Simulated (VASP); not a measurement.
## SrTiO3 (Tausonite): convergence with the PAW data sets and smearing

How sensitive are energy and pressure of SrTiO3 (Tausonite) to the PAW data sets and smearing? The series runs use LDA. The PAW data sets tried: minimal 64: Sr_sv Ti O; recommended 64: Sr_sv Ti_sv O; recommended 54: Sr_sv Ti_sv O; materialsproject 64: Sr_sv Ti_pv O; gw 64: Sr_sv_GW Ti_sv_GW O_GW; hard 64: Sr_sv Ti_sv O_h; soft 64: Sr_sv Ti_sv O_s. The smearing tried: ISMEAR = -1, SIGMA = 0.01; ISMEAR = -1, SIGMA = 0.05; ISMEAR = -1, SIGMA = 0.1; ISMEAR = -1, SIGMA = 0.2; ISMEAR = -1, SIGMA = 0.5; ISMEAR = 1, SIGMA = 0.01; ISMEAR = 1, SIGMA = 0.05; ISMEAR = 1, SIGMA = 0.1; ISMEAR = 1, SIGMA = 0.2; ISMEAR = 1, SIGMA = 0.5; ISMEAR = -5. The start is a cell from a database of measured crystal structures.

Method: LDA; plane waves and PAW (Sr_sv, Ti, O), in the first sound run; inputs show where later runs differ, in VASP 6.6.1.

## (1) Set-up

Symmetry: Pm-3m, No. 221, cubic system. The conventional cell has a = 3.905 Å, b = 3.905 Å, c = 3.905 Å, α = 90.00°, β = 90.00°, γ = 90.00°. Nearest to Sr lie 12 O at 2.76 Å. Nearest to Ti lie 6 O at 1.95 Å. Nearest to O lie 2 Ti at 1.95 Å and 4 Sr at 2.76 Å. Farther neighbours and most contacts between anions are not listed.

Structure file:

```cif
data_structure
_symmetry_space_group_name_H-M 'P 1'
_symmetry_Int_Tables_number 1
_cell_length_a 3.9053
_cell_length_b 3.9053
_cell_length_c 3.9053
_cell_angle_alpha 90.000
_cell_angle_beta 90.000
_cell_angle_gamma 90.000
_cell_volume 59.56
loop_
_atom_site_label
_atom_site_type_symbol
_atom_site_fract_x
_atom_site_fract_y
_atom_site_fract_z
_atom_site_occupancy
Sr1 Sr 0.50000 0.50000 0.50000 1
Ti2 Ti 0.00000 0.00000 0.00000 1
O3 O 0.50000 0.00000 0.00000 1
O4 O 0.00000 0.50000 0.00000 1
O5 O 0.00000 0.00000 0.50000 1
```

## (2) PAW data sets: minimal 64: Sr sv Ti O

Data sets differ in which electrons are valence and how hard the partial waves are. LDA, the lowest rung, knows the local density alone.

The input, INCAR:

```
SYSTEM = SrTiO3
PREC = Accurate
ENCUT = 520
EDIFF = 1E-06
NELM = 100
ISMEAR = -1
SIGMA = 0.05
LREAL = .FALSE.
ALGO = Normal
GGA = CA
NBANDS = 22
LASPH = .TRUE.
LORBIT = 11
LWAVE = .FALSE.
LCHARG = .FALSE.
KPAR = 4
ISIF = 2
```

The input, POSCAR:

```
SrTiO3
1.0
    3.9052800000      0.0000000000      0.0000000000
    0.0000000000      3.9052800000      0.0000000000
    0.0000000000      0.0000000000      3.9052800000
Sr Ti O
1 1 3
Direct
    0.5000000000      0.5000000000      0.5000000000
    0.0000000000      0.0000000000      0.0000000000
    0.5000000000      0.0000000000      0.0000000000
    0.0000000000      0.5000000000      0.0000000000
    0.0000000000      0.0000000000      0.5000000000
```

The input, KPOINTS:

```
Automatic mesh
0
Gamma
6 6 6
0 0 0
```

Potentials, in the order of the species: Sr_sv, Ti and O (PBE family, release 64).

On the command line:

```console
$ mpirun -np 4 vasp_std
```

The program printed:

```text
[banner, memory and clock lines left out]
running    4 mpi-ranks, on    1 nodes
 distrk:  each k-point on    1 cores,    4 groups
 distr:  one band on    1 cores,    1 groups

 POSCAR found type information on POSCAR SrTiO
 POSCAR found :  3 types and       5 ions
|                                                                             |
|               ----> ADVICE to this user running VASP <----                  |
|                                                                             |
|     You enforced a specific xc type in the INCAR file but a different       |
|     [... a line on the potential file left out ...]
|     I HOPE YOU KNOW WHAT YOU ARE DOING!                                     |
|                                                                             |

 LDA part: xc-table for (Slater(with rela. corr.)+CA(PZ))
 , standard interpolation
 POSCAR, INCAR and KPOINTS ok, starting setup
 FFT: planning ... GRIDC
 FFT: planning ... GRID_SOFT
 FFT: planning ... GRID
 WAVECAR not read
 entering main loop
       N       E                     dE             d eps       ncg     rms          rms(c)
DAV:   1     0.277953508514E+03    0.27795E+03   -0.15553E+04   896   0.144E+03
DAV:   2    -0.262900680961E+02   -0.30424E+03   -0.28549E+03  1182   0.340E+02
DAV:   3    -0.526638543797E+02   -0.26374E+02   -0.25759E+02  1258   0.113E+02
DAV:   4    -0.537309285735E+02   -0.10671E+01   -0.10651E+01  1338   0.176E+01
DAV:   5    -0.537483879395E+02   -0.17459E-01   -0.17451E-01  1170   0.217E+00    0.347E+01
DAV:   6    -0.442050846616E+02    0.95433E+01   -0.48609E+01  1136   0.445E+01    0.162E+01
DAV:   7    -0.441876777042E+02    0.17407E-01   -0.76718E+00  1190   0.194E+01    0.140E+01
DAV:   8    -0.439500360355E+02    0.23764E+00   -0.12077E+00  1164   0.113E+01    0.210E+00
DAV:   9    -0.439172420055E+02    0.32794E-01   -0.17223E-01  1176   0.385E+00    0.554E-01
DAV:  10    -0.439136587640E+02    0.35832E-02   -0.38943E-02  1276   0.136E+00    0.631E-01
DAV:  11    -0.439115942192E+02    0.20645E-02   -0.10934E-02  1058   0.126E+00    0.229E-01
DAV:  12    -0.439111633890E+02    0.43083E-03   -0.29334E-03  1090   0.422E-01    0.573E-02
DAV:  13    -0.439111349998E+02    0.28389E-04   -0.18708E-04  1174   0.103E-01    0.241E-02
DAV:  14    -0.439111366835E+02   -0.16837E-05   -0.12788E-05  1170   0.272E-02    0.191E-02
DAV:  15    -0.439111362580E+02    0.42554E-06   -0.43355E-06  1140   0.262E-02
   1 F= -.43911136E+02 E0= -.43911136E+02  d E =-.832567E-08
```

Wall time 5.4 s (4 MPI ranks of Intel Xeon 6975P-C (Granite Rapids), shared host); peak memory 0.62 GiB.

The logs omit lines about the potential files and the build; timing stands in the text.

OUTCAR, selected parts (step 2):

```text
ion  position               nearest neighbor table
   1  0.500  0.500  0.500-   3 2.76   4 2.76   5 2.76   3 2.76   4 2.76   3 2.76   5 2.76   3 2.76
                             4 2.76   5 2.76   4 2.76   5 2.76   2 3.38   2 3.38   2 3.38   2 3.38
   2  0.000  0.000  0.000-   3 1.95   4 1.95   5 1.95   5 1.95   4 1.95   3 1.95   1 3.38   1 3.38
                             1 3.38   1 3.38   1 3.38   1 3.38   1 3.38   1 3.38
   3  0.500  0.000  0.000-   2 1.95   2 1.95   1 2.76   1 2.76   1 2.76   1 2.76
   4  0.000  0.500  0.000-   2 1.95   2 1.95   1 2.76   1 2.76   1 2.76   1 2.76
   5  0.000  0.000  0.500-   2 1.95   2 1.95   1 2.76   1 2.76   1 2.76   1 2.76

  LATTYP: Found a simple cubic cell.
 ALAT       =     3.9052800000

 Subroutine GETGRP returns: Found 48 space group operations
 (whereof 48 operations were pure point group operations)

The static configuration has the point symmetry O_h .

 Found     20 irreducible k-points:

   k-points           NKPTS =     20   k-points in BZ     NKDIM =     20   number of bands    NBANDS=     22

   dimension x,y,z NGX =    30 NGY =   30 NGZ =   30
   dimension x,y,z NGXF=    60 NGYF=   60 NGZF=   60

   ENCUT  =  520.0 eV  38.22 Ry    6.18 a.u.   7.26  7.26  7.26*2*pi/ulx,y,z

   NELECT =      32.0000    total number of electrons

 k-points in reciprocal lattice and weights: Automatic mesh
   0.00000000  0.00000000  0.00000000       0.005
   0.16666667  0.00000000  0.00000000       0.028
   0.33333333  0.00000000  0.00000000       0.028
   0.50000000  0.00000000  0.00000000       0.014
   0.16666667  0.16666667  0.00000000       0.056
   0.33333333  0.16666667  0.00000000       0.111
   0.50000000  0.16666667  0.00000000       0.056
   0.33333333  0.33333333  0.00000000       0.056
   0.50000000  0.33333333  0.00000000       0.056
[...]
0.50000000  0.50000000  0.33333333       0.028
   0.50000000  0.50000000  0.50000000       0.005

 average (electrostatic) potential at core
       1 -35.8589       2 -26.5296       3 -70.9938       4 -70.9938       5 -70.9938

 E-fermi :   3.0896

 k-point     1 :       0.0000    0.0000    0.0000
  band No.  band energies     occupation
    ...
     12       1.0905      2.00000
     13       1.0905      2.00000
     14       1.9482      2.00000
     15       1.9482      2.00000
     16       1.9482      2.00000
     17       3.9069      0.00000
     18       3.9069      0.00000
     19       3.9069      0.00000
     20       6.4196      0.00000
     21       6.4196      0.00000
    ...

 k-point     2 :       0.1667    0.0000    0.0000
  band No.  band energies     occupation
    ...
     12       0.7243      2.00000
     13       0.8452      2.00000
     14       1.1690      2.00000
     15       1.7881      2.00000
     16       1.7881      2.00000
     17       3.9479      0.00000
     18       4.5122      0.00000
     19       4.5122      0.00000
     20       6.4276      0.00000
     21       7.1608      0.00000
    ...

 k-point     3 :       0.3333    0.0000    0.0000
  band No.  band energies     occupation
    ...
     12       0.1221      2.00000
     13       0.1272      2.00000
     14       0.4210      2.00000
     15       1.6177      2.00000
     16       1.6177      2.00000
     17       4.0330      0.00000
     18       5.4602      0.00000
     19       5.4602      0.00000
     20       6.4362      0.00000
     21       8.2072      0.00000
    ...

  Total       -1.5877501     -1.5877501     -1.5877501      0.0000000      0.0000000     -0.0000000
  in kB      -42.7106509    -42.7106509    -42.7106509      0.0000000      0.0000000     -0.0000000
  external PRESSURE =     -42.7106509 kB  Pullay stress =       0.0000000 kB

  energy-cutoff  :      520.00
  volume of cell :       59.56
      direct lattice vectors                 reciprocal lattice vectors
     3.905280000  0.000000000  0.000000000     0.256063586  0.000000000  0.000000000
     0.000000000  3.905280000  0.000000000     0.000000000  0.256063586  0.000000000
     0.000000000  0.000000000  3.905280000     0.000000000  0.000000000  0.256063586

 POSITION                                       TOTAL-FORCE (eV/Angst)
 -----------------------------------------------------------------------------------
      1.95264      1.95264      1.95264         0.000000      0.000000      0.000000
      0.00000      0.00000      0.00000         0.000000      0.000000      0.000000
      1.95264      0.00000      0.00000         0.000000      0.000000      0.000000
      0.00000      1.95264      0.00000         0.000000      0.000000      0.000000
      0.00000      0.00000      1.95264         0.000000      0.000000      0.000000
 -----------------------------------------------------------------------------------
    total drift:                                0.000000     -0.000000      0.000000

  FREE ENERGIE OF THE ION-ELECTRON SYSTEM (eV)
  ---------------------------------------------------
  free  energy   TOTEN  =       -43.9111362580 eV

  energy  without entropy=      -43.9111362496  energy(sigma->0) =      -43.91113625

 total charge
# of ion       s       p       d       tot
------------------------------------------
    1        1.995   5.731   0.207   7.934
    2        0.589   1.143   2.732   4.464
    3        1.553   3.453   0.000   5.005
    4        1.553   3.453   0.000   5.005
    5        1.553   3.453   0.000   5.005
--------------------------------------------------
tot          7.242  17.233   2.940  27.415

[... 3 further parts left out ...]
```

The gap is read on the k-mesh alone, so it is an upper bound where the band edges lie off the mesh. The PAW data sets were made with PBE, though LDA sets exist; this is a small mismatch. The data set Ti keeps the semicore shell frozen, which is cheaper and a little less accurate.

This step gave:

| Quantity | Value |
| --- | --- |
| SCF cycles | 15 |
| electrons | 32 |
| bands | 22 |
| irreducible k-points | 20 |
| symmetry operations | 48 |
| free energy (TOTEN) | -43.91 eV |
| Fermi energy | 3.090 eV |
| pressure | -4.271 GPa |
| metallic | no |
| valence top at k | 0.5, 0.5, 0.5 |
| conduction bottom at k | 0, 0, 0 |
| least direct gap at k | 0, 0, 0 |
| gap on the k-mesh | 1.652 eV |
| least direct gap on the k-mesh | 1.959 eV |

The series starts at -8.7822 eV an atom and -4.27 GPa, after 15 cycles in 5.4 s.

## (3) PAW data sets: recommended 64: Sr sv Ti sv O

This step: LDA; plane waves and PAW (Sr_sv, Ti_sv, O) (VASP 6.6.1).

INCAR: that of step 2 with these lines changed.

```diff
@@ -10,3 +10,3 @@
 GGA = CA
-NBANDS = 22
+NBANDS = 26
 LASPH = .TRUE.
```

POSCAR is that of step 2.

KPOINTS is that of step 2.

Potentials, in the order of the species: Sr_sv, Ti_sv and O (PBE family, release 64).

On the command line:

```console
$ mpirun -np 4 vasp_std
```

The program printed:

```text
[banner, memory and clock lines left out]
running    4 mpi-ranks, on    1 nodes
[...]
[... a notice as in an earlier step ...]

 LDA part: xc-table for (Slater(with rela. corr.)+CA(PZ))
 , standard interpolation
 POSCAR, INCAR and KPOINTS ok, starting setup
[...]
entering main loop
       N       E                     dE             d eps       ncg     rms          rms(c)
DAV:   1     0.418941578923E+03    0.41894E+03   -0.21099E+04  1040   0.166E+03
DAV:   2    -0.129351832510E+02   -0.43188E+03   -0.41735E+03  1234   0.447E+02
DAV:   3    -0.519655834071E+02   -0.39030E+02   -0.38873E+02  1208   0.137E+02
DAV:   4    -0.539916574242E+02   -0.20261E+01   -0.20232E+01  1766   0.278E+01
[...]
DAV:  15    -0.442880745801E+02    0.85838E-05   -0.82987E-05  1440   0.782E-02    0.193E-02
DAV:  16    -0.442880725249E+02    0.20553E-05   -0.98835E-06  1234   0.377E-02    0.350E-03
DAV:  17    -0.442880725044E+02    0.20465E-07   -0.52356E-07   850   0.759E-03
   1 F= -.44288073E+02 E0= -.44288073E+02  d E =-.342367E-08
```

Wall time 6 s (4 MPI ranks); peak memory 0.62 GiB.

Parts of OUTCAR (step 3):

```text
  Total       -2.3374477     -2.3374477     -2.3374477      0.0000000      0.0000000      0.0000000
  in kB      -62.8775997    -62.8775997    -62.8775997      0.0000000      0.0000000      0.0000000
  external PRESSURE =     -62.8775997 kB  Pullay stress =       0.0000000 kB

  FREE ENERGIE OF THE ION-ELECTRON SYSTEM (eV)
  ---------------------------------------------------
  free  energy   TOTEN  =       -44.2880725044 eV

  energy  without entropy=      -44.2880725010  energy(sigma->0) =      -44.28807250

[... 2 parts as in an earlier step ...]

[... 2 further parts left out ...]
[key lines of the parts left out:]
E-fermi :   4.6676
```

With 40 valence electrons the pressure is -6.29 GPa, -2.02 GPa from the first of the series, after 17 cycles in 6 s.

## (4) PAW data sets: recommended 54: Sr sv Ti sv O

INCAR is that of step 3.

POSCAR is that of step 3.

KPOINTS is that of step 3.

PAW data sets: Sr_sv, Ti_sv and O (PBE family, release 54).

On the command line:

```console
$ mpirun -np 4 vasp_std
```

The program printed:

```text
[... set-up lines as in an earlier step ...]
 entering main loop
       N       E                     dE             d eps       ncg     rms          rms(c)
[... 17 cycles as in an earlier step ...]
   1 F= -.44288073E+02 E0= -.44288073E+02  d E =-.342367E-08
```

It took 6.2 s on 4 MPI ranks; peak memory 0.64 GiB.

From OUTCAR (step 4):

```text
[... 6 parts as in an earlier step ...]

[... 1 further part left out ...]
[key lines of the parts left out:]
E-fermi :   4.6676
```

With 40 valence electrons the pressure is -6.29 GPa, -2.02 GPa from the first of the series, after 17 cycles in 6.2 s.

## (5) PAW data sets: materialsproject 64: Sr sv Ti pv O

This step: LDA; plane waves and PAW (Sr_sv, Ti_pv, O) (VASP 6.6.1).

INCAR: that of step 4 with these lines changed.

```diff
@@ -10,3 +10,3 @@
 GGA = CA
-NBANDS = 26
+NBANDS = 25
 LASPH = .TRUE.
```

POSCAR is that of step 4.

KPOINTS is that of step 4.

PAW data sets: Sr_sv, Ti_pv and O (PBE family, release 64).

On the command line:

```console
$ mpirun -np 4 vasp_std
```

The program printed:

```text
[... set-up lines as in an earlier step ...]
 entering main loop
       N       E                     dE             d eps       ncg     rms          rms(c)
DAV:   1     0.390149880902E+03    0.39015E+03   -0.19921E+04  1000   0.158E+03
DAV:   2    -0.168581505327E+02   -0.40701E+03   -0.39491E+03  1211   0.435E+02
DAV:   3    -0.527309676909E+02   -0.35873E+02   -0.34841E+02  1300   0.130E+02
DAV:   4    -0.540024276656E+02   -0.12715E+01   -0.12688E+01  1527   0.214E+01
[...]
DAV:  14    -0.441932111019E+02    0.27712E-04   -0.28205E-04  1283   0.119E-01    0.296E-02
DAV:  15    -0.441932090756E+02    0.20263E-05   -0.17323E-05  1475   0.403E-02    0.783E-03
DAV:  16    -0.441932083897E+02    0.68586E-06   -0.29224E-06   971   0.118E-02
   1 F= -.44193208E+02 E0= -.44193208E+02  d E =-.396253E-08
```

Elapsed: 6.2 s, on 4 MPI ranks; peak memory 0.62 GiB.

OUTCAR, selected parts (step 5):

```text
  Total       -2.1832391     -2.1832391     -2.1832391      0.0000000      0.0000000     -0.0000000
  in kB      -58.7293725    -58.7293725    -58.7293725      0.0000000      0.0000000     -0.0000000
  external PRESSURE =     -58.7293725 kB  Pullay stress =       0.0000000 kB

  FREE ENERGIE OF THE ION-ELECTRON SYSTEM (eV)
  ---------------------------------------------------
  free  energy   TOTEN  =       -44.1932083897 eV

  energy  without entropy=      -44.1932083858  energy(sigma->0) =      -44.19320839

[... 2 parts as in an earlier step ...]

[... 2 further parts left out ...]
[key lines of the parts left out:]
E-fermi :   3.9556
```

With 38 valence electrons the pressure is -5.87 GPa, -1.60 GPa from the first of the series, after 16 cycles in 6.2 s.

## (6) PAW data sets: GW 64: Sr sv GW Ti sv GW O GW

This step: LDA; plane waves and PAW (Sr_sv_GW, Ti_sv_GW, O_GW) (VASP 6.6.1).

INCAR: that of step 5 with these lines changed.

```diff
@@ -2,3 +2,3 @@
 PREC = Accurate
-ENCUT = 520
+ENCUT = 540
 EDIFF = 1E-06
@@ -10,3 +10,3 @@
 GGA = CA
-NBANDS = 25
+NBANDS = 26
 LASPH = .TRUE.
```

POSCAR is that of step 5.

KPOINTS is that of step 5.

PAW data sets: Sr_sv_GW, Ti_sv_GW and O_GW (PBE family, release 64).

On the command line:

```console
$ mpirun -np 4 vasp_std
```

The program printed:

```text
[... set-up lines as in an earlier step ...]
 entering main loop
       N       E                     dE             d eps       ncg     rms          rms(c)
DAV:   1     0.545999886437E+03    0.54600E+03   -0.21344E+04  1208   0.171E+03
DAV:   2    -0.408103147376E+01   -0.55008E+03   -0.52470E+03  1700   0.794E+02
DAV:   3    -0.629574021716E+02   -0.58876E+02   -0.57396E+02  1720   0.261E+02
DAV:   4    -0.653720211055E+02   -0.24146E+01   -0.24097E+01  1912   0.517E+01
[...]
DAV:  14    -0.514407063830E+02    0.37444E-04   -0.35454E-04  1936   0.321E-01    0.366E-02
DAV:  15    -0.514406989331E+02    0.74499E-05   -0.28706E-05  1808   0.894E-02    0.524E-02
DAV:  16    -0.514406989699E+02   -0.36798E-07   -0.31412E-06  1256   0.193E-02
   1 F= -.51440699E+02 E0= -.51440699E+02  d E =-.269781E-08
```

Elapsed: 8 s, on 4 MPI ranks; peak memory 0.7 GiB.

OUTCAR, selected parts (step 6):

```text
  Total       -2.7373369     -2.7373369     -2.7373369      0.0000000      0.0000000     -0.0000000
  in kB      -73.6346618    -73.6346618    -73.6346618      0.0000000      0.0000000     -0.0000000
  external PRESSURE =     -73.6346618 kB  Pullay stress =       0.0000000 kB

  FREE ENERGIE OF THE ION-ELECTRON SYSTEM (eV)
  ---------------------------------------------------
  free  energy   TOTEN  =       -51.4406989699 eV

  energy  without entropy=      -51.4406989672  energy(sigma->0) =      -51.44069897

[... 2 parts as in an earlier step ...]

[... 2 further parts left out ...]
[key lines of the parts left out:]
E-fermi :   5.5361
```

With 40 valence electrons the pressure is -7.36 GPa, -3.09 GPa from the first of the series, after 16 cycles in 8 s.

[end of part 1 of 3]

[Lines on the potential files, build, host, timing and source positions are cut from VASP's logs without a mark.]

[Logs are printed without paths, hosts, clocks, repeated set-up lines and the standing remarks that a program may print on its own settings, such as how far it seeks lower states.]

[Hosts, paths, dates, database ids (printed as entryN), source tags and the programs' standing remarks are cut or masked in the printed files.]

[A measured line is paired with the nearest computed mode of its activity, which favours agreement.]

[In band tables of VASP the shares of atoms and orbitals are scaled to a sum of 1 inside the atoms' spheres.]
